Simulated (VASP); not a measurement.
Bulk AlAs (zinc blende), strained as in a (001) film but without vacuum. The strain is along one face diagonal of the cubic cell in the (001) plane, and the other in-plane diagonal is held at its unstrained LDA length. The normal axis and ions are relaxed with LDA. Gaps from mBJ in VASP (PAW), over mesh and path in this cell's folded zone.

| strain (%) | gap (eV) |
|---|---|
| -1 | 2.092 |
| +1 | 2.042 |

**Question.** Take the line through the two rows and predict the gap at -2 %.

**Answer.** The slope is -0.025 eV per cent, which gives 2.067 + (-0.025)(-2) = 2.12 eV. The run gave 2.00 eV, -0.12 eV from the line, so the dependence isn't linear over this range; another valley or band may have taken over.

The compound is AlAs in the zinc blende structure.
